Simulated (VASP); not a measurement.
# PbAu2 with r2SCAN + rVV10: from relaxation to properties, part 2 of 6

Aim: relax PbAu2 with r2SCAN + rVV10, compute its properties on that cell and hold them against experiment. The start is a cell from a database of measured crystal structures.

VASP 6.6.1; r2SCAN with rVV10; plane waves and PAW (Pb_d, Au).

So far: Starting point; Relaxing cell and atoms (r2SCAN + rVV10).

The database entry behind the starting cell is an old determination (1934), so it need not match the best structure at ambient conditions.

## Step 2: Relaxing cell and atoms (r2SCAN + rVV10) (continued)

OUTCAR, selected parts (step 2):

```text
ion  position               nearest neighbor table
   1  0.000  0.000  0.000-   3 3.29   5 3.29   3 3.29   5 3.29   4 3.29   6 3.29   4 3.29   6 3.29
                             6 3.29   3 3.29   5 3.29   4 3.29   2 3.43   2 3.43   2 3.43   2 3.43
   2  0.250  0.250  0.250-   4 3.29   6 3.29   4 3.29   6 3.29   3 3.29   5 3.29   3 3.29   5 3.29
                             3 3.29   5 3.29   4 3.29   6 3.29   1 3.43   1 3.43   1 3.43   1 3.43
   3  0.625  0.625  0.625-   4 2.80   5 2.80   6 2.80   5 2.80   6 2.80   4 2.80   1 3.29   2 3.29
                             1 3.29   2 3.29   1 3.29   2 3.29
   4  0.125  0.625  0.625-   3 2.80   5 2.80   6 2.80   3 2.80   5 2.80   6 2.80   2 3.29   2 3.29
                             1 3.29   1 3.29   2 3.29   1 3.29
   5  0.625  0.625  0.125-   3 2.80   3 2.80   4 2.80   6 2.80   6 2.80   4 2.80   1 3.29   2 3.29
                             1 3.29   2 3.29   1 3.29   2 3.29
   6  0.625  0.125  0.625-   3 2.80   5 2.80   3 2.80   4 2.80   5 2.80   4 2.80   2 3.29   2 3.29
                             1 3.29   1 3.29   1 3.29   2 3.29

  LATTYP: Found a face centered cubic cell.
 ALAT       =     7.9270000000

 Subroutine GETGRP returns: Found 48 space group operations
 (whereof 24 operations were pure point group operations)

The static configuration has the point symmetry T_d .
 The point group associated with its full space group is O_h .

 Found     10 irreducible k-points:

   k-points           NKPTS =     10   k-points in BZ     NKDIM =     10   number of bands    NBANDS=     44

   dimension x,y,z NGX =    40 NGY =   40 NGZ =   40
   dimension x,y,z NGXF=    80 NGYF=   80 NGZF=   80

   ENCUT  =  400.0 eV  29.40 Ry    5.42 a.u.   9.14  9.14  9.14*2*pi/ulx,y,z

   NELECT =      72.0000    total number of electrons

 k-points in reciprocal lattice and weights: Automatic mesh
   0.00000000  0.00000000  0.00000000       0.008
   0.20000000  0.00000000  0.00000000       0.064
   0.40000000  0.00000000  0.00000000       0.064
   0.20000000  0.20000000  0.00000000       0.048
   0.40000000  0.20000000  0.00000000       0.192
  -0.40000000  0.20000000  0.00000000       0.192
  -0.20000000  0.20000000  0.00000000       0.096
   0.40000000  0.40000000  0.00000000       0.048
  -0.40000000  0.40000000  0.00000000       0.096
  -0.40000000  0.40000000  0.20000000       0.192

 average (electrostatic) potential at core
       1 -95.2006       2 -95.2006       3 -70.5834       4 -70.5834       5 -70.5834
       6 -70.5834

 E-fermi :   7.9674

 k-point     1 :       0.0000    0.0000    0.0000
  band No.  band energies     occupation
    ...
     32       6.5594      2.00000
     33       6.5594      2.00000
     34       7.3429      2.00009
     35       7.3429      2.00009
     36       7.3429      2.00009
     37       8.7498     -0.00000
     38       9.5713     -0.00000
     39       9.5713     -0.00000
     40       9.5713     -0.00000
     41      11.2760     -0.00000
    ...

 k-point     2 :       0.2000    0.0000    0.0000
  band No.  band energies     occupation
    ...
     32       5.8663      2.00000
     33       6.5592      2.00000
     34       7.1213      2.00000
     35       7.6212      2.03441
     36       7.6212      2.03441
     37       8.3990     -0.00928
     38       9.3693     -0.00000
     39       9.3693     -0.00000
     40      11.0792     -0.00000
     41      11.0792     -0.00000
    ...

 k-point     3 :       0.4000    0.0000    0.0000
  band No.  band energies     occupation
    ...
     32       5.1401      2.00000
     33       6.1808      2.00000
     34       6.5591      2.00000
     35       7.2910      2.00002
     36       7.2910      2.00002
     37       9.5194     -0.00000
     38       9.5194     -0.00000
     39       9.5411     -0.00000
     40      12.2249      0.00000
     41      12.2249      0.00000
    ...

  Total       -0.0064194     -0.0064194     -0.0064194     -0.0000000     -0.0000000      0.0000000
  in kB       -0.0802576     -0.0802576     -0.0802576     -0.0000000     -0.0000000      0.0000000
  external PRESSURE =      -0.0802576 kB  Pullay stress =       0.0000000 kB

  energy-cutoff  :      400.00
  volume of cell :      128.15
      direct lattice vectors                 reciprocal lattice vectors
     0.000000000  4.001567337  4.001567337    -0.124951040  0.124951040  0.124951040
     4.001567337  0.000000000  4.001567337     0.124951040 -0.124951040  0.124951040
     4.001567337  4.001567337  0.000000000     0.124951040  0.124951040 -0.124951040

 POSITION                                       TOTAL-FORCE (eV/Angst)
 -----------------------------------------------------------------------------------
      0.00000      0.00000      0.00000        -0.000000     -0.000000     -0.000000
      2.00078      2.00078      2.00078         0.000000      0.000000      0.000000
      5.00196      5.00196      5.00196         0.000000     -0.000000      0.000000
      5.00196      3.00118      3.00118         0.000000     -0.000000      0.000000
      3.00118      3.00118      5.00196         0.000000     -0.000000      0.000000
      3.00118      5.00196      3.00118         0.000000     -0.000000      0.000000
 -----------------------------------------------------------------------------------
    total drift:                                0.000000      0.000000      0.000000

  FREE ENERGIE OF THE ION-ELECTRON SYSTEM (eV)
  ---------------------------------------------------
  free  energy   TOTEN  =      -313.6678841205 eV

  energy  without entropy=     -313.6845214630  energy(sigma->0) =     -313.67342990

 reached required accuracy - stopping structural energy minimisation

 total charge
# of ion       s       p       d       tot
------------------------------------------
    1        1.414   0.664   9.814  11.892
    2        1.414   0.664   9.814  11.892
    3        0.595   0.321   8.764   9.680
    4        0.595   0.321   8.764   9.680
    5        0.595   0.321   8.764   9.680
    6        0.595   0.321   8.764   9.680
--------------------------------------------------
tot          5.208   2.613  54.684  62.505

[... 3 further parts left out ...]
```

This mesh shows a gap, but another run on the same cell finds none, so it misses the points where the bands meet. The PAW data sets were made with PBE, which is usual practice but a small mismatch for other functionals. The run keeps the 48 symmetry operations of its start, so it cannot find a distortion of lower symmetry.

Relaxation path:

| step | energy less that of the first step (eV) | largest force (eV/Å) | pressure (GPa) | volume (Å³) |
| --- | --- | --- | --- | --- |
| 1 | 0.0000 | 0.0000 | 3.29 | 124.53 |
| 2 | 0.0075 | 0.0000 | -3.15 | 132.37 |
| 3 | -0.0359 | 0.0000 | -0.01 | 128.15 |

| conventional cell, symmetrised | before | after | change |
| --- | --- | --- | --- |
| a (Å) | 7.927 | 8.003 | +1.0 % |
| b (Å) | 7.927 | 8.003 | +1.0 % |
| c (Å) | 7.927 | 8.003 | +1.0 % |
| volume (Å³/atom) | 20.75 | 21.36 | +2.9 % |

Final coordinates:

```cif
data_structure
_symmetry_space_group_name_H-M 'P 1'
_symmetry_Int_Tables_number 1
_cell_length_a 5.6591
_cell_length_b 5.6591
_cell_length_c 5.6591
_cell_angle_alpha 60.000
_cell_angle_beta 60.000
_cell_angle_gamma 60.000
_cell_volume 128.15
loop_
_atom_site_label
_atom_site_type_symbol
_atom_site_fract_x
_atom_site_fract_y
_atom_site_fract_z
_atom_site_occupancy
Pb1 Pb 0.00000 0.00000 0.00000 1
Pb2 Pb 0.25000 0.25000 0.25000 1
Au3 Au 0.62500 0.62500 0.62500 1
Au4 Au 0.12500 0.62500 0.62500 1
Au5 Au 0.62500 0.62500 0.12500 1
Au6 Au 0.62500 0.12500 0.62500 1
```

Numbers from this step:

```yaml
electrons: 72
bands: 44
irreducible_k_points: 10
symmetry_operations: 48
free_energy_toten: -313.6679 eV
energy_at_zero_smearing: -313.6734 eV
fermi_energy: 7.967 eV
pressure: -0.008026 GPa
scf_cycles_over_all_ionic_steps: 33
```

It ends with forces that vanish by symmetry and a pressure of -0.01 GPa. The volume lies +2.9 % from that of the database's start.

## Step 3: Second relaxation

A relaxation keeps the plane waves of the cell it began with, so it is repeated from the new cell, on a basis made for it.

File INCAR:

```
SYSTEM = PbAu2
PREC = Accurate
ENCUT = 400
EDIFF = 1E-06
NELM = 100
ISMEAR = 1
SIGMA = 0.2
LREAL = .FALSE.
ALGO = Normal
METAGGA = R2SCAN
LUSE_VDW = .TRUE.
IVDW_NL = 2
BPARAM = 11.95
CPARAM = 0.0093
LASPH = .TRUE.
NBANDS = 44
LORBIT = 11
LWAVE = .FALSE.
LCHARG = .FALSE.
KPAR = 4
IBRION = 2
NSW = 60
ISIF = 3
EDIFFG = -0.01
```

File POSCAR:

```
PbAu2
1.0
    0.0000000000      4.0015673368      4.0015673368
    4.0015673368      0.0000000000      4.0015673368
    4.0015673368      4.0015673368      0.0000000000
Pb Au
2 4
Direct
    0.0000000000      0.0000000000      0.0000000000
    0.2500000000      0.2500000000      0.2500000000
    0.6250000000      0.6250000000      0.6250000000
    0.1250000000      0.6250000000      0.6250000000
    0.6250000000      0.6250000000      0.1250000000
    0.6250000000      0.1250000000      0.6250000000
```

File KPOINTS:

```
Automatic mesh
0
Gamma
5 5 5
0 0 0
```

The projector-augmented-wave data sets are Pb_d and Au (PBE family, release 64).

Command:

```
mpirun -np 4 vasp_std
```

Output:

```text
[banner, memory and clock lines left out]
running    4 mpi-ranks, on    1 nodes
 distrk:  each k-point on    1 cores,    4 groups
 distr:  one band on    1 cores,    1 groups

 POSCAR found type information on POSCAR PbAu
 POSCAR found :  2 types and       6 ions
 [... a notice as in an earlier step ...]

 [... a notice as in an earlier step ...]

 LDA part: xc-table for (None), standard interpolation
 POSCAR, INCAR and KPOINTS ok, starting setup
 FFT: planning ... GRIDC
 FFT: planning ... GRID_SOFT
 FFT: planning ... GRID
 WAVECAR not read
 entering main loop
       N       E                     dE             d eps       ncg     rms          rms(c)
Total rVV10 correction in eV:      1.6744090    82.3488220
Total rVV10 correction in eV:      1.6744090    82.3488220
Total rVV10 correction in eV:      1.6744090    82.3488220
Total rVV10 correction in eV:      1.6744090    82.3488220
DAV:   1     0.415858337645E+03    0.41586E+03   -0.30038E+04   880   0.158E+03
DAV:   2    -0.262495406123E+03   -0.67835E+03   -0.65196E+03   948   0.448E+02
DAV:   3    -0.333785817044E+03   -0.71290E+02   -0.68702E+02   980   0.167E+02
DAV:   4    -0.336979116231E+03   -0.31933E+01   -0.31537E+01  1088   0.333E+01
DAV:   5    -0.337116723900E+03   -0.13761E+00   -0.13754E+00  1228   0.737E+00    0.150E+01
Total rVV10 correction in eV:      1.6011443    82.3488225
Total rVV10 correction in eV:      1.6011443    82.3488225
Total rVV10 correction in eV:      1.6011443    82.3488225
Total rVV10 correction in eV:      1.6011443    82.3488225
DAV:   6    -0.313876837840E+03    0.23240E+02   -0.21779E+01   940   0.345E+01    0.131E+01
Total rVV10 correction in eV:      1.6077508    82.3488225
Total rVV10 correction in eV:      1.6077508    82.3488225
Total rVV10 correction in eV:      1.6077508    82.3488225
Total rVV10 correction in eV:      1.6077508    82.3488225
DAV:   7    -0.313683832215E+03    0.19301E+00   -0.76810E-01  1040   0.551E+00    0.749E+00
Total rVV10 correction in eV:      1.6029641    82.3488225
Total rVV10 correction in eV:      1.6029641    82.3488225
Total rVV10 correction in eV:      1.6029641    82.3488225
Total rVV10 correction in eV:      1.6029641    82.3488225
DAV:   8    -0.313683577531E+03    0.25468E-03   -0.36779E-01   952   0.333E+00    0.773E-01
Total rVV10 correction in eV:      1.5969393    82.3488225
Total rVV10 correction in eV:      1.5969393    82.3488225
Total rVV10 correction in eV:      1.5969393    82.3488225
Total rVV10 correction in eV:      1.5969393    82.3488225
DAV:   9    -0.313670257208E+03    0.13320E-01   -0.61500E-02   988   0.156E+00    0.175E-01
Total rVV10 correction in eV:      1.5961633    82.3488225
Total rVV10 correction in eV:      1.5961633    82.3488225
Total rVV10 correction in eV:      1.5961633    82.3488225
Total rVV10 correction in eV:      1.5961633    82.3488225
DAV:  10    -0.313670819782E+03   -0.56257E-03   -0.36894E-03  1016   0.295E-01    0.854E-02
Total rVV10 correction in eV:      1.5953922    82.3488225
Total rVV10 correction in eV:      1.5953922    82.3488225
Total rVV10 correction in eV:      1.5953922    82.3488225
Total rVV10 correction in eV:      1.5953922    82.3488225
DAV:  11    -0.313670950511E+03   -0.13073E-03   -0.72546E-04  1036   0.200E-01    0.381E-02
Total rVV10 correction in eV:      1.5954161    82.3488225
Total rVV10 correction in eV:      1.5954161    82.3488225
Total rVV10 correction in eV:      1.5954161    82.3488225
Total rVV10 correction in eV:      1.5954161    82.3488225
DAV:  12    -0.313670951719E+03   -0.12075E-05   -0.40376E-05  1228   0.414E-02    0.128E-02
Total rVV10 correction in eV:      1.5954976    82.3488225
Total rVV10 correction in eV:      1.5954976    82.3488225
Total rVV10 correction in eV:      1.5954976    82.3488225
Total rVV10 correction in eV:      1.5954976    82.3488225
DAV:  13    -0.313670945335E+03    0.63844E-05   -0.15336E-05   952   0.283E-02    0.160E-03
Total rVV10 correction in eV:      1.5954902    82.3488225
Total rVV10 correction in eV:      1.5954902    82.3488225
Total rVV10 correction in eV:      1.5954902    82.3488225
Total rVV10 correction in eV:      1.5954902    82.3488225
DAV:  14    -0.313670944810E+03    0.52470E-06   -0.56604E-07   500   0.531E-03
Total rVV10 correction in eV:      1.5954852    82.3488225
Total rVV10 correction in eV:      1.5954852    82.3488225
Total rVV10 correction in eV:      1.5954852    82.3488225
Total rVV10 correction in eV:      1.5954852    82.3488225
Total rVV10 correction in eV:      1.5954895    82.3488225
Total rVV10 correction in eV:      1.5954895    82.3488225
Total rVV10 correction in eV:      1.5954895    82.3488225
Total rVV10 correction in eV:      1.5954895    82.3488225
   1 F= -.31367094E+03 E0= -.31367649E+03  d E =-.313671E+03
 curvature:   0.00 expect dE= 0.000E+00 dE for cont linesearch  0.000E+00
 trial: gam= 0.00000 g(F)=  0.398E-48 g(S)=  0.265E-04 ort = 0.000E+00 (trialstep = 0.100E+01)
 search vector abs. value=  0.265E-04
 reached required accuracy - stopping structural energy minimisation
```

The job ended after 83 s (4 MPI ranks of Intel Xeon 6975P-C (Granite Rapids), shared host; peak memory 2 GiB; 5.5 min of CPU time).

Parts of OUTCAR (step 3):

```text
  LATTYP: Found a face centered cubic cell.
 ALAT       =     8.0031346736

 Found     10 irreducible k-points:

   ENCUT  =  400.0 eV  29.40 Ry    5.42 a.u.   9.23  9.23  9.23*2*pi/ulx,y,z

   NELECT =      72.0000    total number of electrons

 E-fermi :   7.9674

 k-point     1 :       0.0000    0.0000    0.0000
  band No.  band energies     occupation
    ...
     32       6.5593      2.00000
     33       6.5593      2.00000
     34       7.3429      2.00009
     35       7.3429      2.00009
     36       7.3429      2.00009
     37       8.7500     -0.00000
     38       9.5713     -0.00000
     39       9.5713     -0.00000
     40       9.5713     -0.00000
     41      11.2760     -0.00000
    ...

 k-point     2 :       0.2000    0.0000    0.0000
  band No.  band energies     occupation
    ...
     32       5.8663      2.00000
     33       6.5591      2.00000
     34       7.1215      2.00000
     35       7.6211      2.03439
     36       7.6211      2.03439
     37       8.3991     -0.00927
     38       9.3692     -0.00000
     39       9.3692     -0.00000
     40      11.0792     -0.00000
     41      11.0792     -0.00000
    ...

  Total        0.0331593      0.0331593      0.0331593      0.0000000      0.0000000      0.0000000
  in kB        0.4145675      0.4145675      0.4145675      0.0000000      0.0000000      0.0000000
  external PRESSURE =       0.4145675 kB  Pullay stress =       0.0000000 kB

 POSITION                                       TOTAL-FORCE (eV/Angst)
 -----------------------------------------------------------------------------------
      0.00000      0.00000      0.00000         0.000000      0.000000      0.000000
      2.00078      2.00078      2.00078        -0.000000     -0.000000     -0.000000
      5.00196      5.00196      5.00196        -0.000000      0.000000      0.000000
      5.00196      3.00118      3.00118        -0.000000      0.000000      0.000000
      3.00118      3.00118      5.00196        -0.000000      0.000000      0.000000
      3.00118      5.00196      3.00118        -0.000000      0.000000      0.000000
 -----------------------------------------------------------------------------------
    total drift:                                0.000000      0.000000      0.000000

  FREE ENERGIE OF THE ION-ELECTRON SYSTEM (eV)
  ---------------------------------------------------
  free  energy   TOTEN  =      -313.6709448098 eV

  energy  without entropy=     -313.6875834343  energy(sigma->0) =     -313.67649102

[... 8 parts as in an earlier step ...]

[... 6 further parts left out ...]
```

Little changed from the start: no atom moved by 0.005 Å and no cell edge by 0.1 %.

Numbers from this step:

```
free energy (TOTEN)             : -313.6709 eV
energy at zero smearing         : -313.6765 eV
pressure                        : 0.04146 GPa
SCF cycles over all ionic steps : 14
```

It ends with forces that vanish by symmetry and a pressure of 0.04 GPa. The volume moved by under 0.01 %: the run met its threshold at the first step.

[end of part 2 of 6]

[Lines on the potential files, build, host, timing and source positions are cut from VASP's logs without a mark.]

[Logs are printed without paths, hosts, clocks, repeated set-up lines and the standing remarks that a program may print on its own settings, such as how far it seeks lower states.]

[Hosts, paths, dates, database ids (printed as entryN), source tags and the programs' standing remarks are cut or masked in the printed files.]

[A measured line is paired with the nearest computed mode of its activity, which favours agreement.]

[In band tables of VASP the shares of atoms and orbitals are scaled to a sum of 1 inside the atoms' spheres.]
